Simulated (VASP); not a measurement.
A 63-atom supercell of BN (zinc blende) holds N vacancy in charge state +2. It is relaxed twice, with the total moment held at 1 and at 3 μB. Calculation: HSE06 screened hybrid, VASP's PBE PAW potentials (set 64) (plane waves; VASP 6.6.1). Numerical set-up: PREC = Normal, LREAL = Auto, ISYM = 0, NELECT = 249.0, EDIFF = 1E-5, 400 eV cut-off, 1×1×1 Γ-centred mesh, Gaussian smearing of 0.050 eV, potentials B N.

The cell is charged, with a uniform compensating background. The supercell is sampled at Γ alone, which is coarse: total energies, pressure and levels can be off, energies of defects by several tenths of an eV.

Question: Which spin state lies lower, and by how much?

Answer: The state with 1 μB lies lower, by 5.16 eV.

The cell is a supercell with a defect, built from BN (zinc blende). The cell's shape and the atoms' positions come from PBE relaxations; the HSE06 energies are single points at these geometries.
